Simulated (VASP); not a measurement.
# GeHIClF: screened Coulomb integrals of an active space by constrained RPA

GeHIClF, molecule in box, 5 atoms in the cell. PBE, constrained RPA for the effective Coulomb interaction; PAW potentials F_GW, Ge_d_GW, Cl_GW, I_GW, H_GW (PBE set).

Room added around the molecule (Å): 8; Target states: HOMO-1 to LUMO+1; Empty bands asked for: 366; Cutoff of the response function (eV): 80.

## Input

INCAR.step1:
```
SYSTEM = GeHIClF
ENCUT    = 490            ! plane-wave cutoff, eV
PREC     = Accurate       ! precision mode
ISMEAR   = -1             ! smearing method
SIGMA    = 0.02           ! smearing width, eV
LASPH    = .TRUE.         ! aspherical terms in the spheres
EDIFF    = 1E-7           ! SCF threshold, eV
GGA      = PE             ! functional
ALGO     = Normal         ! electronic algorithm
NELM     = 150            ! most SCF steps
LWAVE    = .TRUE.         ! write WAVECAR
LCHARG   = .FALSE.        ! write CHGCAR
```

INCAR.step2, as INCAR.step1 but for:
```
- NELM = 150
+ NELM = 40
+ NELMIN = 12
+ NBANDS = 384
+ LOPTICS = .TRUE.
```

INCAR.step3:
```
ENCUT    = 490            # plane-wave cutoff, eV
PREC     = Accurate       # precision mode
ISMEAR   = -1             # smearing method
SIGMA    = 0.02           # smearing width, eV
LASPH    = True           # aspherical terms in the spheres
GGA      = PE             # functional
ALGO     = CRPA           # electronic algorithm
NBANDS   = 384            # bands
ENCUTGW  = 80             # cutoff of the response function
PRECFOCK = Fast         
LOCALIZED_BASIS= BLOCH        
LWAVE    = False          # write WAVECAR
LCHARG   = False          # write CHGCAR
NCRPA_BANDS= 17 18 19 20  
NTARGET_STATES= 17 18 19 20   
```

KPOINTS:
```
k-points
0
Gamma
  1 1 1
```

POSCAR:
```
GeHIClF
1.0
   10.7300000000      0.0000000000      0.0000000000
    0.0000000000     10.7800000000      0.0000000000
    0.0000000000      0.0000000000     10.5200000000
F Ge Cl I H
1 1 1 1 1
Direct
    0.4503588000      0.6288636400      0.6197861200
    0.5292497700      0.5194851600      0.5312785200
    0.6155684900      0.6182977700      0.3802138800
    0.3728937600      0.3711363600      0.4482271900
    0.6271062400      0.4592532400      0.6167347900
```

Commands (each step's output is kept before the next begins):
```
cat potpaw_PBE.64/F_GW/POTCAR potpaw_PBE.64/Ge_d_GW/POTCAR potpaw_PBE.64/Cl_GW/POTCAR potpaw_PBE.64/I_GW/POTCAR potpaw_PBE.64/H_GW/POTCAR > POTCAR
cp INCAR.step1 INCAR
mpirun -np 4 vasp_std > vasp.out
cp INCAR.step2 INCAR
mpirun -np 4 vasp_std > vasp.out
cp INCAR.step3 INCAR
mpirun -np 4 vasp_std > vasp.out
```

## Result

- Screened Coulomb integral, mean over all pairs of target states (eV): 5.76
- Bare Coulomb integral, mean over all pairs (eV): 7.14
- Screened exchange between different states, mean (eV): 0.22
- Bare exchange between different states, mean (eV): 0.34

Target levels:

| Band | Energy (eV) | Occupation |
|---|---|---|
| 17 | -6.54 | 1.00 |
| 18 | -6.49 | 1.00 |
| 19 | -2.28 | 0.00 |
| 20 | -0.62 | 0.00 |

Screened density-density integrals (eV):

| Band | 17 | 18 | 19 | 20 |
|---|---|---|---|---|
| 17 | 7.48 | 6.63 | 5.53 | 5.01 |
| 18 | 6.63 | 7.33 | 5.54 | 4.91 |
| 19 | 5.53 | 5.54 | 5.86 | 5.31 |
| 20 | 5.01 | 4.91 | 5.31 | 5.62 |

Screened exchange integrals (eV):

| Band | 17 | 18 | 19 | 20 |
|---|---|---|---|---|
| 17 | 7.48 | 0.39 | 0.18 | 0.19 |
| 18 | 0.39 | 7.33 | 0.20 | 0.07 |
| 19 | 0.18 | 0.20 | 5.86 | 0.26 |
| 20 | 0.19 | 0.07 | 0.26 | 5.62 |

Bare density-density integrals (eV):

| Band | 17 | 18 | 19 | 20 |
|---|---|---|---|---|
| 17 | 10.21 | 9.00 | 6.64 | 5.66 |
| 18 | 9.00 | 10.00 | 6.65 | 5.50 |
| 19 | 6.64 | 6.65 | 7.25 | 6.45 |
| 20 | 5.66 | 5.50 | 6.45 | 6.93 |

VASP 6.6.1 took 345 s on 4 cores (Intel Xeon Platinum 8488C (Sapphire Rapids)), a shared host.
